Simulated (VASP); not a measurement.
Cu3I:

```
I Cu
1.0
     4.19240    0.00000    0.00000
     0.00000    4.19240    0.00000
     0.00000    0.00000    4.19240
I Cu
1 3
Direct
  0.00000 0.00000 0.00000
  0.00000 0.50000 0.50000
  0.50000 0.00000 0.50000
  0.50000 0.50000 0.00000
```

The cell was built by a generator and needn't be a form met in nature.

Base run:

- Program: VASP 6.6.1
- Functional: PBE
- Potentials or basis: VASP PAW PBE potentials, release 64 (I, Cu)
- Cutoff: 520 eV
- k mesh: 5 × 5 × 5
- Occupations: fermi-dirac, width 0.1 eV
- Spin: no spin polarisation

Its results: band gap on the k mesh none (metal or under the smearing width); pressure -6.0 GPa.

The run is repeated on the same cell with these changes: k mesh from 5 × 5 × 5 to 4 × 4 × 4; further incar settings from ALGO = Normal; EDIFF = 1e-06; NBANDS = 28 to ALGO = Normal; EDIFF = 1e-07; NBANDS = 28. What comes out?

Band gap on the k mesh 0.10 eV, indirect (least direct gap 0.68 eV); pressure -5.3 GPa.

Caveats: the run has no spin polarisation (some runs); semilocal functionals often make such compounds metallic where correlation or magnetic order opens a gap, which also shifts bond lengths (some runs); spin-orbit coupling is left out, which moves the levels of the heavy elements (some runs).

A k mesh can miss the band edges.

Run times: of two timed runs behind this (PBE single point; inputs of 4 atoms), the shorter needed 15 s of wall time and the longer 17 s, on one MPI rank of AMD EPYC 9R45 (Zen 5). Launch command: `mpirun -np 1 vasp_std > vasp.out`. The hosts were shared with other jobs.
